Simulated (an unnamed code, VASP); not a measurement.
# SnSeS (1T-SnSSe, 2 layers, AB) in two plane-wave programs

Aim: how closely do two programs agree when they are given the same cell, functional and k mesh?

Program: the unnamed code. Level of theory: plane waves, with VASP 6.6.1 beside it; single point at r2SCAN. Results are calculated unless marked as measured.

## (1) The structure

The cell holds 6 atoms: 2 Se, 2 Sn and 2 S. Cell: a = 3.785 Å, b = 3.785 Å, c = 24.146 Å, α = 90.0°, β = 90.0°, γ = 120.0°. Vacuum lies along c.

## (2) the unnamed code: single point, r2SCAN

The unnamed code runs on its default PAW (the set named soft_2) files.

A single point gives forces, pressure and levels at one fixed geometry, so differences don't come from the geometry; what else differs is listed under the comparison.

input.yaml

```yaml
crystal:
  lattice:
    - [3.785, 0.0, 0.0]
    - [-1.8925, 3.2779061533, 0.0]
    - [0.0, 0.0, 24.145742039]
  atoms:
    - { symbol: Se, position: [0.6666666667, 0.3333333333, 0.3055909651] }
    - { symbol: Se, position: [0.0, 0.0, 0.5712217042] }
    - { symbol: Sn, position: [0.0, 0.0, 0.3710013207] }
    - { symbol: Sn, position: [0.3333333333, 0.6666666667, 0.6367644377] }
    - { symbol: S, position: [0.3333333333, 0.6666666667, 0.4301823105] }
    - { symbol: S, position: [0.6666666667, 0.3333333333, 0.6959664799] }
hamiltonian:
  xc: r2scan
  pseudopotentials: { kind: paw }
kpoints:
  mp_grid: { grid: [9, 9, 1] }
scf:
  occupations: { method: fermi_dirac, width: 0.05 }
  n_extra_bands: 5
efield:
  axis: 3
  dipole_correction: true
  ramp_width: 0.04
output:
  forces: true
  eigenvalues: true
```

The run is started by

```console
dft run input.yaml --threads 4 --pin off --max-ram 9216MiB --backend cpu --events-out ev --progress --plain --runs-dir out
```

Numbers of over 12 decimals in the logs are rounded to 6 here.

What it wrote:

```text
scf.n_extra_bands = 5 over 36 filled bands (N_el = 72.0): the run solves 41 bands
Engine: dft, aarch64-unknown-linux-gnu
Pseudopotentials: kind: paw
Pseudopotential: Se, paw, valence charge 16, recommended cutoff 500 eV (meta_gga), Se.paw
Pseudopotential: Sn, paw, valence charge 14, recommended cutoff 500 eV (meta_gga), Sn.paw
Pseudopotential: S, paw, valence charge 6, recommended cutoff 500 eV (meta_gga), S.paw
Functional definition: r2SCAN
  parameter k0 = 0.174
  parameter k1 = 0.065
  parameter a1 = 4.9479
  exchange = r2scan_x(k0 = k0, k1 = k1, a1 = a1)
  correlation = r2scan_c
Crystal: 6 atoms, lattice volume = 299.573 Å³
Basis set: ecut = 500 eV, 7529 PW (Γ), exchange–correlation on 120×120×720 points (64 copies of the dense FFT grid, shifted against one another)
Bands: 41, of which v1, the nominal top of the filled ones, is band 36 counted from 1 (35 counted from 0)
Symmetry: 6 space group operations
Space group: P3m1 (ITA 156), of the structure as read, at distance tolerance 6.7e-5 Å
k-points: 12 of 81 (time reversal used)
Non-local potential: Se, projectors of the file, l = 0: 2, l = 1: 2, l = 2: 3, l = 3: 1
Non-local potential: Sn, projectors of the file, l = 0: 2, l = 1: 2, l = 2: 2, l = 3: 2
Non-local potential: S, projectors of the file, l = 0: 2, l = 1: 2, l = 2: 2
PAW form: soft (Blöchl's): semilocal exchange-correlation on the pseudo side does not see the compensation charge
PAW frozen core: Se, regenerated for the run's functional (the file was generated under x = pbe(κ = 0.804, μ = 0.219515), c = pbe(β = 0.066725))
PAW frozen core: Sn, regenerated for the run's functional (the file was generated under x = pbe(κ = 0.804, μ = 0.219515), c = pbe(β = 0.066725))
PAW frozen core: S, regenerated for the run's functional (the file was generated under x = pbe(κ = 0.804, μ = 0.219515), c = pbe(β = 0.066725))
PAW one-centre angular grid: Se, 590 points (default); XC on 160 Gauss nodes
PAW one-centre angular grid: Sn, 590 points (default); XC on 249 of its mesh's 2787 points in the sphere
PAW one-centre angular grid: S, 302 points (default); XC on 160 Gauss nodes
Initial density: superposition of atomic densities (neutral atoms: chi_scale 0, normalization atom), corrected by the library's trained network
Initial wavefunctions: pseudopotential atomic-orbital guess
Functional: x = r2scan, c = r2scan; τ floored in thin density (d = 2e-4 eV/Å³)
SCF iter   1: F=—  HF=-24847.745390 eV  |F-HF|=—  |Δ(HF+E_count)|=         —  Δρ=4.95e-3  dr2=1.64e-1  dr2_τ=2.21e-2  ethr=1.77e-3  p=-0.054 e·Å  D=-3.26e-2 V/Å  ΔV_dip=0.79 eV  dr2_dipole=3.14e-2  V_vac-E_F(+/−)=6.22/5.43 eV  ⟨swp⟩=9.5  Hψ=2176  notcnv=0
efield: sawtooth ramp at fractional position 0.9808 (placed from the atoms, in the widest stretch of the axis that holds none; the zero of the levels goes with the place), width 0.0400; the density the first Hamiltonian is built on has a dipole p = -0.054 e·Å; the dipole correction subtracts the counter field D = -3.26e-2 V/Å, which shifts the + side's vacuum level by +0.79 eV against the − side's; the planar-averaged density in the ramp window peaks in size at 3.0e-5 e/Å³
preconditioner: auto → Resta (q_TF=auto, 2.151 Å⁻¹)  ε∞=2.7  [insulator: Δε(μ)=1.184 eV  Ē_g=9.310 eV  σ=0.050 eV  W_gap=1.00  n_scr=58 (ndim 8)  ℏωp=12.1 eV  f_vac=0.492  D(μ)=0.00/eV (n_scr^D=0)  ε∞_Penn≈2.7  vacuum switching on, ρ_ref=6.3e-3 e/Å³]
SCF iter   2: F=—  HF=-24847.779948 eV  |F-HF|=—  |Δ(HF+E_count)|=   3.46e-2  Δρ=2.70e-3  dr2=6.18e-2  dr2_τ=2.34e-3  ethr=2.28e-4  p=0.006 e·Å  D=3.48e-3 V/Å  ΔV_dip=-0.08 eV  dr2_dipole=3.33e-2  V_vac-E_F(+/−)=5.86/5.94 eV  ⟨swp⟩=4.2  Hψ=1045  notcnv=0  defer=7
SCF iter   3: F=—  HF=-24847.770607 eV  |F-HF|=—  |Δ(HF+E_count)|=   9.34e-3  Δρ=1.67e-3  dr2=7.96e-3  dr2_τ=1.07e-4  ethr=8.59e-5  p=-0.037 e·Å  D=-2.21e-2 V/Å  ΔV_dip=0.53 eV  dr2_dipole=2.44e-4  V_vac-E_F(+/−)=6.18/5.65 eV  ⟨swp⟩=3.2  Hψ=845  notcnv=0  defer=7
SCF iter   4: F=—  HF=-24847.770485 eV  |F-HF|=—  |Δ(HF+E_count)|=   1.22e-4  Δρ=4.54e-4  dr2=4.81e-4  dr2_τ=1.48e-5  ethr=1.11e-5  p=-0.038 e·Å  D=-2.31e-2 V/Å  ΔV_dip=0.56 eV  dr2_dipole=3.42e-6  V_vac-E_F(+/−)=6.21/5.66 eV  ⟨swp⟩=2.0  Hψ=637  notcnv=0  defer=7
SCF iter   5: F=—  HF=-24847.770528 eV  |F-HF|=—  |Δ(HF+E_count)|=   4.24e-5  Δρ=9.72e-5  dr2=4.21e-5  dr2_τ=9.01e-7  ethr=6.69e-7  p=-0.040 e·Å  D=-2.44e-2 V/Å  ΔV_dip=0.59 eV  dr2_dipole=7.90e-9  V_vac-E_F(+/−)=6.24/5.65 eV  ⟨swp⟩=2.5  Hψ=855  notcnv=0  defer=7
SCF iter   6: F=—  HF=-24847.770561 eV  |F-HF|=—  |Δ(HF+E_count)|=   3.32e-5  Δρ=4.78e-5  dr2=3.16e-5  dr2_τ=5.30e-7  ethr=5.85e-8  p=-0.040 e·Å  D=-2.45e-2 V/Å  ΔV_dip=0.59 eV  dr2_dipole=2.49e-7  V_vac-E_F(+/−)=6.24/5.65 eV  ⟨swp⟩=2.7  Hψ=744  notcnv=0  defer=6
SCF iter   7: F=—  HF=-24847.770559 eV  |F-HF|=—  |Δ(HF+E_count)|=   1.69e-6  Δρ=1.59e-5  dr2=8.62e-7  dr2_τ=3.79e-8  ethr=4.38e-8  p=-0.041 e·Å  D=-2.45e-2 V/Å  ΔV_dip=0.59 eV  dr2_dipole=4.70e-9  V_vac-E_F(+/−)=6.24/5.65 eV  ⟨swp⟩=2.0  Hψ=551  notcnv=0  defer=6
SCF iter   8: F=—  HF=-24847.770560 eV  |F-HF|=—  |Δ(HF+E_count)|=   6.92e-7  Δρ=5.68e-6  dr2=1.23e-7  dr2_τ=3.94e-9  ethr=1.20e-9  p=-0.041 e·Å  D=-2.46e-2 V/Å  ΔV_dip=0.59 eV  dr2_dipole=6.11e-11  V_vac-E_F(+/−)=6.24/5.65 eV  ⟨swp⟩=2.2  Hψ=794  notcnv=0  defer=6
SCF iter   9: F=-24847.770560 eV  HF=-24847.770560 eV  |F-HF|=1.58e-8  |Δ(HF+E_count)|=   1.70e-7  Δρ=1.53e-6  dr2=1.18e-8  dr2_τ=2.15e-10  ethr=1.39e-10  p=-0.041 e·Å  D=-2.46e-2 V/Å  ΔV_dip=0.59 eV  dr2_dipole=2.18e-10  V_vac-E_F(+/−)=6.24/5.65 eV  ⟨swp⟩=10.8  Hψ=2085  notcnv=0
SCF 1 converged in 9 iterations: F = -24847.770560 eV  dr2 = 1.18e-8
  greatest PAW one-centre occupation: 1.000 electrons in one spin orbital (limit 2), on the Se atom at site 0 (counted from 0), in its partial waves of l = 2
SCF converged after 9 iterations
Free energy (F): -24847.770560 eV
Harris-Foulkes:  -24847.770560 eV  (|F-HF|=1.58e-8)
Internal energy: -24847.770557 eV  (E = F + TS)
E sigma→0 (E₀):  -24847.770559 eV
Entropy (-TS):   -0.000003 eV (-0.001 meV/atom)
Fermi energy:    0.676082 eV
Dipole field:    D = -0.024547 V/Å  (p = -0.040639 e·Å, saw-weighted, corrected)
Work function:   Φ+ = 6.2443 eV   Φ− = 5.6516 eV
Levels:          The Fermi level and band energies are counted from a zero that moves with the ramp; work functions are not
--- Per-component energies (eV) ---
  E_band       = -1542.062821
  E_kinetic    = 822.555272
  E_local      = -48011.034224  (includes V_loc(G=0)·N_el)
  E_nonlocal   = -1196.274117
  E_hartree    = 23878.704487
  E_xc         = -1124.183936
  E_vxc        = -602.962520  (∫ρ·V_xc dr)
  E_paw        = -13400.088289  (= ΣΔE_a)
  E_vpaw       = -343.326857  (= ΣTr[D̂ρ^β])
  E_aug_tail   = -0.000417  (compensation charges beyond the density's cutoff)
  E_vtau       = 32.247062  (kinetic-family band-sum trace: ∫τ·v_τ [+ j·A + Jᵃ·Aᵃ] dr)
  E_efield     = 0.000499  (sawtooth field / dipole correction)
  E_vefield    = -0.687407  (∫n·V_field dr)
  E_ewald      = 14184.828603
  E_core_change = -2.278434  (= ΣΔE_core)
  E_smearing   = -0.000003  (= −TS)
  E_closure    = 0.000000  (closes the sum)
  Σ components = -24847.770560   (vs F -24847.770560, Δ=0.00e0)
--- Forces (eV/Å), atoms counted from 1 ---
  atom   1  Se    -0.00000000     0.00000000    -0.03592213
  atom   2  Se    -0.00000000     0.00000000    -0.00344069
  atom   3  Sn    -0.00000000     0.00000000     0.01607730
  atom   4  Sn    -0.00000000     0.00000000     0.00407680
  atom   5  S      0.00000000    -0.00000000     0.01483602
  atom   6  S      0.00000000    -0.00000000     0.00435619
  max |Σ_I F_I| component: 1.65e-5 eV/Å
--- Band table (eV; the first three rows and the last of 12) ---
  k-point 0: bands = [... 32 lower, -0.1860, -0.1860, 0.1076, 0.1076, 1.9067, 2.4816, 3.6421, 3.9559, ... 1 higher]
  k-point 1: bands = [... 32 lower, -0.6079, -0.4450, -0.1862, 0.1085, 2.4314, 2.8160, 4.2331, 4.5412, ... 1 higher]
  k-point 2: bands = [... 32 lower, -1.0337, -0.4490, -0.2787, 0.0193, 2.3778, 2.6701, 4.6019, 5.0246, ... 1 higher]
  k-point 11: bands = [... 32 lower, -1.0203, -0.8996, -0.6920, -0.6006, 2.3879, 2.6686, 5.8734, 6.0672, ... 1 higher]
```

Run time: 9.8 s. Hardware: 4 threads of Arm Neoverse V1, shared host; peak memory 1.2 GiB; 37 s of CPU time.

In the SCF lines HF is the Harris–Foulkes energy and dr2 the Hartree energy of the density residual, in eV; the loop may stop once dr2 is under the threshold and the program's other checks hold. Hψ counts applications of the Hamiltonian.

## (3) VASP: single point, r2SCAN

The same cell, functional, mesh and smearing now go to VASP, with its own data sets and cutoff.

Lines of VASP's logs that name or quote its potential files are left out.

INCAR

```
SYSTEM = SnSeS
PREC = Normal
ENCUT = 300
EDIFF = 1E-06
NELM = 120
ISMEAR = -1
SIGMA = 0.05
LREAL = .FALSE.
ALGO = Normal
METAGGA = R2SCAN
LASPH = .TRUE.
NBANDS = 32
LORBIT = 11
LWAVE = .TRUE.
LCHARG = .TRUE.
IDIPOL = 3
LDIPOL = .TRUE.
DIPOL = 0.5 0.5 0.502
LVHAR = .TRUE.
LVACPOTAV = .TRUE.
LELF = .TRUE.
NEDOS = 1500
```

POSCAR

```
SnSeS
1.0
    3.7850000000      0.0000000000      0.0000000000
   -1.8925000000      3.2779061533      0.0000000000
    0.0000000000      0.0000000000     24.1457420390
Se Sn S
2 2 2
Direct
    0.6666666667      0.3333333333      0.3055909651
    0.0000000000      0.0000000000      0.5712217042
    0.0000000000      0.0000000000      0.3710013207
    0.3333333333      0.6666666667      0.6367644377
    0.3333333333      0.6666666667      0.4301823105
    0.6666666667      0.3333333333      0.6959664799
```

KPOINTS

```
Automatic mesh
0
Gamma
9 9 1
0 0 0
```

Potentials, in the order of the species: Se, Sn and S (PBE family, release 64).

The run is started by

```console
mpirun -np 2 vasp_std
```

What it wrote:

```text
[banner, memory and clock lines left out]
running    2 mpi-ranks, on    1 nodes
 distrk:  each k-point on    2 cores,    1 groups
 distr:  one band on    1 cores,    2 groups

 POSCAR found type information on POSCAR SeSnS
 POSCAR found :  3 types and       6 ions
|                                                                             |
|               ----> ADVICE to this user running VASP <----                  |
|                                                                             |
|     You enforced a specific xc type in the INCAR file but a different       |
|     [... a line on the potential file left out ...]
|     I HOPE YOU KNOW WHAT YOU ARE DOING!                                     |
|                                                                             |

 LDA part: xc-table for (None), standard interpolation
 POSCAR, INCAR and KPOINTS ok, starting setup
 FFT: planning ... GRIDC
 FFT: planning ... GRID_SOFT
 FFT: planning ... GRID
 WAVECAR not read
 entering main loop
       N       E                     dE             d eps       ncg     rms          rms(c)
DAV:   1     0.815452883880E+02    0.81545E+02   -0.81927E+03   768   0.503E+02
DAV:   2    -0.851272142999E+02   -0.16667E+03   -0.15818E+03  1088   0.130E+02
DAV:   3    -0.102254630853E+03   -0.17127E+02   -0.16855E+02   992   0.439E+01
DAV:   4    -0.102606732806E+03   -0.35210E+00   -0.35175E+00   976   0.762E+00
DAV:   5    -0.102614764096E+03   -0.80313E-02   -0.80309E-02  1008   0.116E+00    0.952E+00
DAV:   6    -0.968046301800E+02    0.58101E+01   -0.20274E+00   912   0.587E+00    0.772E+00
DAV:   7    -0.968138192630E+02   -0.91891E-02   -0.65952E-01   968   0.291E+00    0.165E+00
DAV:   8    -0.968069342961E+02    0.68850E-02   -0.33391E-02   976   0.845E-01    0.910E-01
DAV:   9    -0.968091471586E+02   -0.22129E-02   -0.67832E-03  1000   0.374E-01    0.184E-01
DAV:  10    -0.968092760080E+02   -0.12885E-03   -0.64491E-04   896   0.109E-01    0.886E-02
DAV:  11    -0.968095790445E+02   -0.30304E-03   -0.23661E-04   848   0.747E-02    0.226E-02
DAV:  12    -0.968096218423E+02   -0.42798E-04   -0.31806E-05  1000   0.282E-02    0.162E-02
DAV:  13    -0.968096571076E+02   -0.35265E-04   -0.94631E-06   832   0.139E-02    0.858E-03
DAV:  14    -0.968096971952E+02   -0.40088E-04   -0.68138E-06   904   0.140E-02    0.370E-03
DAV:  15    -0.968097231905E+02   -0.25995E-04   -0.58395E-06   880   0.109E-02    0.390E-03
DAV:  16    -0.968097514039E+02   -0.28213E-04   -0.28159E-06   856   0.696E-03    0.227E-03
DAV:  17    -0.968097723369E+02   -0.20933E-04   -0.21613E-06   832   0.537E-03    0.176E-03
DAV:  18    -0.968097811270E+02   -0.87901E-05   -0.47303E-07   752   0.401E-03    0.147E-03
DAV:  19    -0.968097850649E+02   -0.39379E-05   -0.40620E-07   728   0.381E-03    0.629E-04
DAV:  20    -0.968097893070E+02   -0.42422E-05   -0.35220E-07   656   0.345E-03    0.561E-04
DAV:  21    -0.968097912559E+02   -0.19489E-05   -0.15971E-07   688   0.226E-03    0.411E-04
DAV:  22    -0.968097896903E+02    0.15656E-05   -0.82471E-08   616   0.166E-03    0.349E-04
DAV:  23    -0.968097909251E+02   -0.12348E-05   -0.10053E-07   608   0.191E-03    0.348E-04
DAV:  24    -0.968097914237E+02   -0.49858E-06   -0.16723E-08   752   0.685E-04
|                                                                             |
|           W    W    AA    RRRRR   N    N  II  N    N   GGGG   !!!           |
|           W    W   A  A   R    R  NN   N  II  NN   N  G    G  !!!           |
|           W    W  A    A  R    R  N N  N  II  N N  N  G       !!!           |
|           W WW W  AAAAAA  RRRRR   N  N N  II  N  N N  G  GGG   !            |
|           WW  WW  A    A  R   R   N   NN  II  N   NN  G    G                |
|           W    W  A    A  R    R  N    N  II  N    N   GGGG   !!!           |
|                                                                             |
|     Did not find any points to average over, which means that no vacuum     |
|     field-free region was found. Please increase the size of  your cell     |
|     in the dimension of the dipole correction to obtain accurate            |
|     workfunction values.                                                    |
|                                                                             |

   1 F= -.96809791E+02 E0= -.96809790E+02  d E =-.296880E-05
 writing wavefunctions
```

[end of part 1 of 2]

[Lines on the potential files, build, host, timing and source positions are cut from VASP's logs without a mark.]

[Logs are printed without paths, hosts, clocks, repeated set-up lines and the standing remarks that a program may print on its own settings, such as how far it seeks lower states.]

[Hosts, paths, dates, database ids (printed as entryN), source tags and the programs' standing remarks are cut or masked in the printed files.]
